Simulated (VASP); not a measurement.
Method: PBEsol GGA, VASP's PBE PAW potentials (set 64) (plane waves; VASP).

The input files of a VASP run:

File POSCAR:
```
AlN
1.0
  3.0671671549   0.0000000000   0.0000000000
 -1.5335835774   2.6562442607   0.0000000000
  0.0000000000   0.0000000000   4.9036774142
Al N
2 2
Direct
  0.3333330000   0.6666670000   0.9963678317
  0.6666670000   0.3333330000   0.4963678317
  0.3333330000   0.6666670000   0.3786321683
  0.6666670000   0.3333330000   0.8786321683
```

INCAR:
```
SYSTEM = AlN
PREC = Accurate
ENCUT = 620
EDIFF = 1E-6
NELM = 100
ALGO = Normal
LREAL = .FALSE.
LASPH = .TRUE.
ISMEAR = 0
SIGMA = 0.05
GGA = PS
LWAVE = .FALSE.
LCHARG = .FALSE.
IBRION = 2
ISIF = 3
NSW = 40
EDIFFG = -0.02
PSTRESS = 100
```

### KPOINTS
```
Automatic mesh
0
Gamma
8 8 5
0 0 0
```

POTCAR, in this order: Al N (PBE.64 set). Program: vasp_std.

**Question.** Predict the energy per atom (σ→0), without the pV term.

**Answer.** 
```json
{
  "energy per atom (σ→0)": "-7.815 eV/atom"
}
```

File OSZICAR:
```
...
DAV:   6    -0.313282746832E+02    0.45672E+01   -0.15362E+01   876   0.321E+01    0.432E+00
DAV:   7    -0.312940594057E+02    0.34215E-01   -0.63790E-01   816   0.686E+00    0.289E+00
DAV:   8    -0.312620843372E+02    0.31975E-01   -0.75508E-02   808   0.304E+00    0.437E-01
DAV:   9    -0.312578500509E+02    0.42343E-02   -0.16221E-02   912   0.991E-01    0.235E-01
DAV:  10    -0.312581386669E+02   -0.28862E-03   -0.12877E-03   864   0.308E-01    0.150E-01
DAV:  11    -0.312580582969E+02    0.80370E-04   -0.21510E-04   852   0.124E-01    0.279E-02
DAV:  12    -0.312580583491E+02   -0.52230E-07   -0.38686E-06   872   0.227E-02
   1 F= -.28764516E+02 E0= -.28764516E+02  d E =-.287645E+02
```

The structure was generated: AlN was put into the wurtzite type (P6_3mc), its stable phase at ambient pressure. It was relaxed first under an external pressure of 10 GPa. With PSTRESS set, F and E0 in the last line of OSZICAR include the pV term, so they are enthalpies; the electronic steps above them give the energy without it.
